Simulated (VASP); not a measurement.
Given:

```xyz
8
Lattice="3.2063 0.0000 0.0000 0.0000 3.2063 0.0000 0.0000 0.0000 24.1165" Properties=species:S:1:pos:R:3 pbc="T T T"
Hf     0.0000     1.6031     8.6575
Hf     1.6031     0.0000    10.9247
Hf     0.0000     1.6031    13.1919
Hf     1.6031     0.0000    15.4590
N      0.0000     1.6031    10.9247
N      1.6031     0.0000     8.6575
N      0.0000     1.6031    15.4590
N      1.6031     0.0000    13.1919
```

Level of theory: PBE GGA, VASP's PBE PAW potentials (set 64) (plane waves; VASP). Settings: PREC = Normal, EDIFF = 1E-5, 450 eV cut-off, 9×9×1 Γ-centred mesh, first-order Methfessel-Paxton smearing of 0.10 eV, potentials Hf_pv N.

Problem. The ions are relaxed. Predict the relaxed structure.

Solution. 
```xyz
8
Lattice="3.2063 0.0000 0.0000 0.0000 3.2063 0.0000 0.0000 0.0000 24.1165" Properties=species:S:1:pos:R:3 pbc="T T T"
Hf     0.0000     1.6031     8.7595
Hf     1.6031     0.0000    10.9512
Hf     0.0000     1.6031    13.1653
Hf     1.6031     0.0000    15.3570
N      0.0000     1.6031    10.8911
N      1.6031     0.0000     8.6056
N      0.0000     1.6031    15.5109
N      1.6031     0.0000    13.2254
```

Problem. How much energy does the relaxation gain?

Solution. The energy (σ→0) changes by -28.9 meV/atom, in 10 ionic steps.

The cell is a thin slab with vacuum, built from HfN (rock salt): (100) face.
